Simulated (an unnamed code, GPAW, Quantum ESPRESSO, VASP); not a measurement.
# One structure in several programs: SrGe₂Ir₂ (I4/mmm, 5 atoms in the cell)

Self-consistent single point.

```
Sr(GeIr)2
1.0
   -2.10214     2.10214     5.40077
    2.10214    -2.10214     5.40077
    2.10214     2.10214    -5.40077
Sr Ge Ir
1 2 2
Cartesian
  0.00000   0.00000   0.00000
  0.00000   0.00000   3.98264
  0.00000   0.00000   6.81890
  2.10214   0.00000   2.70038
  0.00000   2.10213   2.70038
```

Shared settings, as the unnamed code writes them: kpoints.mp_grid.grid = 7 7 7; scf.occupations.method = gaussian; scf.occupations.width = 0.136 eV. Potentials and cutoffs stand in the table.

```csv
code,model,pressure (GPa),largest force (eV/Å),cutoff
Quantum ESPRESSO,"LDA (PZ), PSlibrary PAW (LDA) pseudopotentials",-4.59,0.114,45 Ry
unnamed code,"LDA (PW92), PAW files made with PBE",-5.71,0.093,420 eV
GPAW,"LDA (Perdew-Wang 92), GPAW PAW datasets LDA (gpaw-data 1.0.1)",-5.63,0.103,550 eV
VASP,"LDA (PZ), VASP's LDA PAW potentials (set 64)",-5.95,0.015,300 eV
```

On the unnamed code's run: spin-orbit coupling is off. Spin polarisation is off.

The spread over the programs that give each value: pressure within 1.36 GPa; largest force within 0.099 eV/Å.

The unnamed code's pressure is given at a fixed set of plane waves, as the other plane-wave codes print theirs; with its correction for the finite basis it is -5.66 GPa. The same LDA comes in different parametrisations, which differ slightly. In the pressure, Quantum ESPRESSO (by 1.08) lies more than 1 GPa from the median of the plane-wave programs. In the force vectors, Quantum ESPRESSO (by 0.168) lies more than 0.08 eV/Å from the median of the plane-wave programs: its forces on the Ge atoms point the opposite way to those of the other three, which the sizes in the table don't show.

VASP's run is marked for a possible Pulay error in its stress at this cutoff; no cutoff test was made.

The starting cell comes from a database of computed structures (which also holds hypothetical and non-ambient phases and stackings), without a prior relaxation at this level.

Left out of this page: CP2K, Elk, FLEUR and SIESTA (not drawn, or without a comparable value).

Keys are those of the unnamed code.
